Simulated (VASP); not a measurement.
Data:

```xyz
4
Lattice="0.0000 2.8187 2.8187 2.8187 0.0000 2.8187 2.8187 2.8187 0.0000" Properties=species:S:1:pos:R:3 pbc="T T T"
Mn     1.4094     1.4094     1.4094
Mn     4.2281     4.2281     4.2281
Mn     2.8187     2.8187     2.8187
Si     0.0000     0.0000     0.0000
```

Method: r2SCAN meta-GGA, VASP's PBE PAW potentials (set 64) (plane waves; VASP). Settings: 400 eV cut-off, 9×9×9 Γ-centred mesh, first-order Methfessel-Paxton smearing of 0.10 eV, potentials Mn_pv Si.

The run has a spin-polarised start.

Q: What does the run give for the cell moment, energy per atom (σ→0), band gap (on the k-mesh) with the smallest direct gap where there is one?

A: 
```
Item                                                         Value
------------------------  ----------------------------------------
band gap (on the k-mesh)  none (metal, semimetal or under 0.01 eV)
cell moment                                                1.00 μB
energy per atom (σ→0)                              -13.504 eV/atom
```

Q: Give the moment on each site (PAW-sphere projection).

A: 
```tsv
site	moment (μB)
Mn1	-1.14
Mn2	-1.14
Mn3	3.16
Si4	0.08
```

Total energies compare only between runs with the same potentials, cut-off and functional.

The structure comes from a computed database's Mn3Si entry (Fm-3m); how it stands against other phases isn't given here. It was relaxed first. The start is the result of an earlier pass. The moments are those of a collinear ferrimagnetic order in the primitive cell, which can't hold the incommensurate antiferromagnetic spiral that Mn3Si shows at low temperature.
